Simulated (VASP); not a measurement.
All values below come from PBE GGA, VASP's PBE PAW potentials (set 64) (plane waves; VASP).

The input files of a VASP run:

### INCAR
```
GGA=PE
NELM=100
ENCUT=520
SIGMA=0.1
EDIFF=1E-6   ! SCF stop (eV)
LMAXMIX=4   ! l cut-off of mixed one-centre charges
ISMEAR=1   ! Methfessel-Paxton
KGAMMA=T
KSPACING=0.6
LASPH=T
ALGO=Normal
LCHARG=F
LWAVE=F
SYSTEM=Sc3InN
LREAL=F   ! projection in real space or not
PREC=Accurate
ISIF=2
```

POSCAR:
```
Sc3InN
1.0
  4.4644600000   0.0000000000   0.0000000000
  0.0000000000   4.4644600000   0.0000000000
  0.0000000000   0.0000000000   4.4644600000
Sc In N
3 1 1
Cartesian
  2.2322300000   2.2322300000   0.0000000000
  0.0000000000   2.2322300000   2.2322300000
  2.2322300000   0.0000000000   2.2322300000
  0.0000000000   0.0000000000   0.0000000000
  2.2322300000   2.2322300000   2.2322300000
```

POTCAR, in this order: Sc_sv In_d N (PBE.64 set). Program: vasp_std.

Question: Estimate the energy per atom (σ→0).

Answer: 
```
Property                       Result
---------------------  --------------
energy per atom (σ→0)  -7.064 eV/atom
```

OSZICAR:
```
...
DAV:   9    -0.353202465971E+02    0.96861E-02   -0.82551E-02   384   0.206E+00    0.504E-01
DAV:  10    -0.353189498764E+02    0.12967E-02   -0.10517E-02   342   0.730E-01    0.122E-01
DAV:  11    -0.353190953300E+02   -0.14545E-03   -0.22562E-03   368   0.294E-01    0.884E-02
DAV:  12    -0.353190289927E+02    0.66337E-04   -0.37362E-04   364   0.123E-01    0.402E-02
DAV:  13    -0.353190257856E+02    0.32071E-05   -0.37888E-05   354   0.491E-02    0.123E-02
DAV:  14    -0.353190255827E+02    0.20292E-06   -0.22333E-05   312   0.219E-02    0.805E-03
DAV:  15    -0.353190246468E+02    0.93588E-06   -0.40680E-06   284   0.130E-02
   1 F= -.35319025E+02 E0= -.35318648E+02  d E =-.112896E-02
```

The structure comes from a computed database's Sc3InN entry (Pm-3m); how it stands against other phases isn't given here. The cell was not relaxed at this level. The run is one of a series of settings (KGAMMA = .TRUE., KSPACING = 0.6, KPOINTS file removed against the base run), some of them coarse on purpose. The electron count is odd and the run is not spin-polarised, which forces a metal.
